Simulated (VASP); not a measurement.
# GdBr3 (Fm-3m) in VASP: a series of runs

GdBr3 is run at these levels: PBEsol; tasks: single point.

All numbers are computed with VASP 6.6.1; they aren't measurements. Logs are shortened: lines on timing, memory, paths and dates and some standing lists are left out, and cuts for length are marked.

### 1 The cell of the first run

It takes space group Fm-3m (No. 225, cubic). Conventional cell: a = 7.198 Å, b = 7.198 Å, c = 7.198 Å, α = 90.00°, β = 90.00°, γ = 90.00°. Gd (site symmetry m-3m) has 14 Br at 3.12 to 3.60 Å within 4.1 Å. Within 4.1 Å of Br (site symmetry m-3m) lie 8 Br at 3.12 Å and 6 Gd at 3.60 Å. Within 4.1 Å of Br (site symmetry -43m) lie 4 Gd at 3.12 Å and 10 Br at 3.12 to 3.60 Å.

### 2 Single point, PBEsol, collinear spin, ferromagnetic start (23.31 Å³/atom)

File INCAR:

```
PREC = Accurate
ENCUT = 520
EDIFF = 1E-6
ISMEAR = 0
SIGMA = 0.05
LREAL = False
LASPH = True
NELM = 150
ALGO = Normal
ISIF = 2
LWAVE = False
LCHARG = True
ISPIN = 2
MAGMOM = 7.56 0 0 0
LORBIT = 11
LMAXMIX = 6
GGA = PS
LELF = True
LVHAR = True
NBANDS = 32
```

File KPOINTS:

```
regular mesh
0
Gamma
  8 8 8
```

File POSCAR:

```
GdBr3
1.0
    0.0000000000      3.5992286174      3.5992286174
    3.5992286174      0.0000000000      3.5992286174
    3.5992286174      3.5992286174      0.0000000000
Gd Br
1 3
Direct
    0.0000000000      0.0000000000      0.0000000000
    0.5000000000      0.5000000000      0.5000000000
    0.2500000000      0.2500000000      0.2500000000
    0.7500000000      0.7500000000      0.7500000000
```

Potentials or basis: VASP PAW PBE potentials, release 64 (Gd, Br).

The run is started by

```bash
> cat potpaw_PBE.64/Gd/POTCAR potpaw_PBE.64/Br/POTCAR > POTCAR
> mpirun -np 1 vasp_std > vasp.out
```

OUTCAR:

```text
PREC = Accurate
   ENCUT = 520
   EDIFF = 1E-6
   ISMEAR = 0
   LREAL = False
   LASPH = True
   NELM = 150
   ISIF = 2
   ISPIN = 2
   LORBIT = 11
   GGA = PS

 ion  position               nearest neighbor table
   1  0.000  0.000  0.000-   3 3.12   4 3.12   4 3.12   4 3.12   4 3.12   3 3.12   3 3.12   3 3.12

   2  0.500  0.500  0.500-
   3  0.250  0.250  0.250-   1 3.12   1 3.12   1 3.12   1 3.12
   4  0.750  0.750  0.750-   1 3.12   1 3.12   1 3.12   1 3.12

  LATTYP: Found a face centered cubic cell.
 ALAT       =     7.1984572348

  Lattice vectors:

 A1 = (   0.0000000000,   3.5992286174,   3.5992286174)
 A2 = (   3.5992286174,   0.0000000000,   3.5992286174)
 A3 = (   3.5992286174,   3.5992286174,   0.0000000000)

Analysis of symmetry for initial positions (statically):
=====================================================================
 Subroutine PRICEL returns:
 Original cell was already a primitive cell.

 Routine SETGRP: Setting up the symmetry group for a
 face centered cubic supercell.

 Subroutine GETGRP returns: Found 48 space group operations
 (whereof 48 operations were pure point group operations)
 out of a pool of 48 trial point group operations.

The static configuration has the point symmetry O_h .

Analysis of symmetry for dynamics (positions and initial velocities):
=====================================================================
 Subroutine PRICEL returns:
 Original cell was already a primitive cell.

 Routine SETGRP: Setting up the symmetry group for a
 face centered cubic supercell.

 Subroutine GETGRP returns: Found 48 space group operations
 (whereof 48 operations were pure point group operations)
 out of a pool of 48 trial point group operations.

The dynamic configuration has the point symmetry O_h .

Analysis of structural, dynamic, and magnetic symmetry:
=====================================================================
 Subroutine PRICEL returns:
 Original cell was already a primitive cell.

 Routine SETGRP: Setting up the symmetry group for a
 face centered cubic supercell.

 Subroutine GETGRP returns: Found 48 space group operations
 (whereof 48 operations were pure point group operations)
 out of a pool of 48 trial point group operations.

The overall configuration has the point symmetry O_h .

 Subroutine INISYM returns: Found 48 space group operations
 (whereof 48 operations are pure point group operations),
 and found     1 'primitive' translations

----------------------------------------------------------------------------------------

                                     Primitive cell

  volume of cell :      93.2520

  direct lattice vectors                    reciprocal lattice vectors
     0.000000000  3.599228617  3.599228617    -0.138918655  0.138918655  0.138918655
     3.599228617  0.000000000  3.599228617     0.138918655 -0.138918655  0.138918655
     3.599228617  3.599228617  0.000000000     0.138918655  0.138918655 -0.138918655

  length of vectors
     5.090077925  5.090077925  5.090077925     0.240614169  0.240614169  0.240614169

  position of ions in fractional coordinates (direct lattice)
     0.000000000  0.000000000  0.000000000
     0.500000000  0.500000000  0.500000000
     0.250000000  0.250000000  0.250000000
     0.750000000  0.750000000  0.750000000

  ion indices of the primitive-cell ions
   primitive index   ion index
                 1           1
                 2           2
                 3           3
                 4           4

----------------------------------------------------------------------------------------

 KPOINTS: regular mesh

Automatic generation of k-mesh.
 Grid dimensions read from file:
 generate k-points for:    8    8    8

 Generating k-lattice:

  Cartesian coordinates                     Fractional coordinates (reciprocal lattice)
    -0.017364832  0.017364832  0.017364832     0.125000000  0.000000000  0.000000000
     0.017364832 -0.017364832  0.017364832     0.000000000  0.125000000  0.000000000
     0.017364832  0.017364832 -0.017364832     0.000000000  0.000000000  0.125000000

  Length of vectors
     0.030076771  0.030076771  0.030076771

  Shift w.r.t. Gamma in fractional coordinates (k-lattice)
     0.000000000  0.000000000  0.000000000

 Subroutine IBZKPT returns following result:
 ===========================================

 Found     29 irreducible k-points:

 Following reciprocal coordinates:
            Coordinates               Weight
  0.000000  0.000000  0.000000      1.000000
  0.125000  0.000000  0.000000      8.000000
  0.250000  0.000000  0.000000      8.000000
  0.375000  0.000000  0.000000      8.000000
  0.500000  0.000000  0.000000      4.000000
  0.125000  0.125000  0.000000      6.000000
[... 16 lines left out ...]
  0.500000  0.250000  0.125000     48.000000
 -0.375000  0.250000  0.125000     24.000000
 [... further k-points ...]
   k-points           NKPTS =     29   k-points in BZ     NKDIM =     29   number of bands    NBANDS=     32
   number of dos      NEDOS =    301   number of ions     NIONS =      4
   total plane-waves  NPLWV =  64000
   dimension x,y,z NGX =    40 NGY =   40 NGZ =   40
   dimension x,y,z NGXF=    80 NGYF=   80 NGZF=   80
   ions per type =               1   3
   NGX,Y,Z   is equivalent  to a cutoff of  13.06, 13.06, 13.06 a.u.
   NGXF,Y,Z  is equivalent  to a cutoff of  26.13, 26.13, 26.13 a.u.
 SYSTEM =  unknown system
   PREC   = accura    normal or accurate (medium, high low for compatibility)
   ISTART =      0    job   : 0-new  1-cont  2-samecut
   ICHARG =      2    charge: 1-file 2-atom 10-const
   ISPIN  =      2    spin polarized calculation?
   LNONCOLLINEAR =      F non collinear calculations
   LSORBIT =      F    spin-orbit coupling
   LASPH  =      T    aspherical Exc in radial PAW
   ENCUT  =  520.0 eV  38.22 Ry    6.18 a.u.   9.46  9.46  9.46*2*pi/ulx,y,z
   NELM   =    150;   NELMIN=  2; NELMDL= -5     # of ELM steps
   EDIFF  = 0.1E-05   stopping-criterion for ELM
   LREAL  =      F    real-space projection
   EDIFFG = 0.1E-04   stopping-criterion for IOM
   NSW    =      0    number of steps for IOM
   IBRION =     -1    ionic relax: 0-MD 1-quasi-New 2-CG
   NFREE  =      0    steps in history (QN), initial steepest desc. (CG)
   ISIF   =      2    stress and relaxation
   ISYM   =      2    0-nonsym 1-usesym 2-fastsym
   POTIM  = 0.5000    time-step for ionic-motion
   TEBEG  =    0.0;   TEEND  =   0.0 temperature during run
   PSTRESS=    0.0 pullay stress
   NELECT =      39.0000    total number of electrons
   NUPDOWN=      -1.0000    fix difference up-down
   EMIN   =  10.00;   EMAX   =-10.00  energy-range for DOS
   EFERMI =   0.00;   METHOD = LEGACY
   ISMEAR =     0;   SIGMA  =   0.05  broadening in eV -4-tet -1-fermi 0-gaus
   EFERMI_NEDOS =   21; number of points for ismear=-14 and -15
   IALGO  =     38    algorithm
   IMIX   =      4    mixing-type and parameters
     AMIX     =   0.40;   BMIX     =  1.00
     AMIX_MAG =   1.60;   BMIX_MAG =  1.00
  volume/ion in A,a.u.               =      23.31       157.32
  Fermi-wavevector in a.u.,A,eV,Ry     =   1.224269  2.313533 20.392890  1.498835
  Thomas-Fermi vector in A             =   2.359350
   LORBIT       =     11    0 simple, 1 ext, 2 COOP (PROOUT), +10 PAW based schemes
   GGA     = PS    functional components
   LHFCALC =     F    Hartree Fock is set to
   AEXX    =    0.0000 exact exchange contribution
   IVDW    =     0    specifies the selected vdW correction
   LEPSILON=     F    determine dielectric tensor
   LRPA    =     F    only Hartree local field effects (RPA)
 spin polarized calculation
 Gauss-broadening in eV      SIGMA  =   0.05
  energy-cutoff  :      520.00
  volume of cell :       93.25
 maximum number of plane-waves:      2565
 NGX is ok and might be reduce to    40
   NGX = 19   NGY = 19   NGZ = 19

 number of electron      39.0000004 magnetization       7.0002302

 Free energy of the ion-electron system (eV)
  ---------------------------------------------------
  ext. energy  EPLUGINS =         0.00000000
  ---------------------------------------------------
  free energy    TOTEN  =       -23.16905955 eV

  energy without entropy =      -23.16905955  energy(sigma->0) =      -23.16905955

 E-fermi :   4.0839     XC(G=0): -10.4585

 val. band max:        3.7578102993   @ k =   0.5000   0.5000   0.0000
 cond. band min:       4.3785828431   @ k =   0.5000   0.0000   0.0000
 fundamental gap:      0.6207725438
 Fermi energy:         4.0839176820

 spin component 1

 k-point     1 :       0.0000    0.0000    0.0000
  band No.  band energies     occupation
      1     -41.4585      1.00000
      2     -18.7851      1.00000
      3     -18.7851      1.00000
      4     -18.7851      1.00000
      5     -12.0966      1.00000
      6     -10.4649      1.00000
[... 805 lines left out ...]
     30      11.2554      0.00000
     31      11.8303      0.00000

 [... further k-points ...]

 spin component 2

 k-point     1 :       0.0000    0.0000    0.0000
  band No.  band energies     occupation
      1     -38.3773      1.00000
      2     -16.5944      1.00000
      3     -16.5944      1.00000
      4     -16.5944      1.00000
      5     -12.0716      1.00000
      6     -10.4577      1.00000
[... 805 lines left out ...]
     30      11.5205      0.00000
     31      12.1138      0.00000

 [... further k-points ...]

 [bands above 31 left out]

------------------------ aborting loop because EDIFF is reached ----------------------------------------

  FORCE on cell =-STRESS in cart. coord.  units (eV):
  Direction    XX          YY          ZZ          XY          YZ          ZX
  --------------------------------------------------------------------------------------
  -------------------------------------------------------------------------------------
  Total        1.4528595      1.4528595      1.4528595     -0.0000000     -0.0000000      0.0000000
  in kB       24.9617995     24.9617995     24.9617995     -0.0000000     -0.0000000      0.0000000
  external PRESSURE =      24.9617995 kB  Pullay stress =       0.0000000 kB

 VOLUME and BASIS-vectors are now :
 -----------------------------------------------------------------------------
  energy-cutoff  :      520.00
  volume of cell :       93.25
      direct lattice vectors                 reciprocal lattice vectors
     0.000000000  3.599228617  3.599228617    -0.138918655  0.138918655  0.138918655
     3.599228617  0.000000000  3.599228617     0.138918655 -0.138918655  0.138918655
     3.599228617  3.599228617  0.000000000     0.138918655  0.138918655 -0.138918655

 POSITION                                       TOTAL-FORCE (eV/Angst)
 -----------------------------------------------------------------------------------
      0.00000      0.00000      0.00000         0.000000      0.000000      0.000000
      3.59923      3.59923      3.59923         0.000000      0.000000      0.000000
      1.79961      1.79961      1.79961        -0.000000     -0.000000     -0.000000
      5.39884      5.39884      5.39884         0.000000      0.000000      0.000000
 -----------------------------------------------------------------------------------
    total drift:                               -0.000000      0.000000      0.000000

  FREE ENERGIE OF THE ION-ELECTRON SYSTEM (eV)
  ---------------------------------------------------
  free  energy   TOTEN  =       -23.1690595485 eV

  energy  without entropy=      -23.1690595485  energy(sigma->0) =      -23.16905955

 total charge

# of ion       s       p       d       f       tot
--------------------------------------------------
    1        2.008   5.587   0.345   7.084  15.024
    2        1.621   3.231   0.025   0.000   4.877
    3        1.614   3.223   0.033   0.000   4.870
    4        1.614   3.223   0.033   0.000   4.870
--------------------------------------------------
tot          6.858  15.264   0.436   7.084  29.641

 magnetization (x)

# of ion       s       p       d       f       tot
--------------------------------------------------
    1       -0.006  -0.075   0.049   6.753   6.722
    2        0.001   0.028   0.000   0.000   0.030
    3        0.001   0.003   0.001   0.000   0.004
    4        0.001   0.003   0.001   0.000   0.004
--------------------------------------------------
tot         -0.003  -0.040   0.051   6.753   6.761
```

Wall time 17 min (1 thread of Intel Xeon 8259CL, shared host); peak memory 0.38 GiB.

What came out:

```yaml
Free_energy: -23.1691 eV
Pressure: 2.5 GPa
Band_gap_on_the_k_mesh: 0.62 eV
Net_moment: 7.00 μB per cell
Site_moments: Gd +6.72; Br +0.03, +0.00 (each value once) μB
Valence_electrons_inside_the_program's_atomic_spheres: Gd 15.02; Br 4.88, 4.87 (each value once)
```

Caveat: the PAW data sets were made with another functional, which shifts forces and pressure a little; spin-orbit coupling is left out, which moves the levels of the heavy elements; semilocal functionals describe open f shells poorly, which spoils levels, moments and volumes.

### 3 Single point, PBEsol, collinear spin, ferromagnetic start (23.80 Å³/atom)

This run uses another cell than the first one, of 23.80 Å³/atom.

File INCAR:

```
PREC = Accurate
ENCUT = 520
EDIFF = 1E-7
ISMEAR = 0
SIGMA = 0.05
LREAL = F
LASPH = T
NELM = 150
ALGO = Normal
ISIF = 2
LWAVE = F
LCHARG = F
ISPIN = 2
MAGMOM = 7.56 0 0 0
LORBIT = 11
LMAXMIX = 6
GGA = PS
NBANDS = 32
```

File KPOINTS:

```
Automatic mesh
0
Gamma
  8 8 8
```

File POSCAR:

```
GdBr3
1.0
    0.0000000000      3.6240516681      3.6240516681
    3.6240516681      0.0000000000      3.6240516681
    3.6240516681      3.6240516681      0.0000000000
Gd Br
1 3
Direct
    0.0000000000      0.0000000000      0.0000000000
    0.5000000000      0.5000000000      0.5000000000
    0.2500000000      0.2500000000      0.2500000000
    0.7500000000      0.7500000000      0.7500000000
```

Potentials or basis: VASP PAW PBE potentials, release 64 (Gd, Br).

The run is started by

```bash
> cat potpaw_PBE.64/Gd/POTCAR potpaw_PBE.64/Br/POTCAR > POTCAR
> mpirun -np 1 vasp_std > vasp.out
```

Wall time 17 min (1 thread of Intel Xeon 8259CL, shared host); peak memory 0.39 GiB.

It converged, with:

```yaml
Free_energy: -23.1913 eV
Pressure: 1.1 GPa
Band_gap_on_the_k_mesh: 0.58 eV (least direct gap 0.59 eV)
Net_moment: 7.00 μB per cell
Site_moments: Gd +6.72; Br +0.03, +0.01 (each value once) μB
Valence_electrons_inside_the_program's_atomic_spheres: Gd 15.01; Br 4.87, 4.86 (each value once)
```

Levels at points of the mesh, in eV from the valence-band top:
Spin up:
| k point | band 21 | band 22 | band 23 | band 24 | band 25 | band 26 |
| --- | --- | --- | --- | --- | --- | --- |
| (0.00, 0.00, 0.00) | -0.74 | -0.74 | -0.74 | 1.53 | 1.53 | 3.30 |
| (0.50, 0.00, 0.00) | -0.91 | -0.91 | -0.28 | 3.09 | 3.48 | 3.48 |
| (0.50, 0.50, 0.00) | -1.30 | 0.00 | 0.00 | 2.07 | 2.46 | 2.67 |
Spin down:
```
           k point  band 13  band 14  band 15  band 16  band 17  band 18  band 19  band 20
(0.00, 0.00, 0.00)    -3.19    -0.67    -0.67    -0.67     0.62     0.64     0.64     0.64
(0.50, 0.00, 0.00)    -2.54    -0.79    -0.79    -0.23     0.58     0.59     0.59     0.64
(0.50, 0.50, 0.00)    -1.78    -1.50    -0.16    -0.16     0.59     0.62     0.65     0.65
```

Caveat: the PAW data sets were made with another functional, which shifts forces and pressure a little; spin-orbit coupling is left out, which moves the levels of the heavy elements; semilocal functionals describe open f shells poorly, which spoils levels, moments and volumes. The state reached can hang on the start; a lower one may exist.

[end of part 1 of 2]
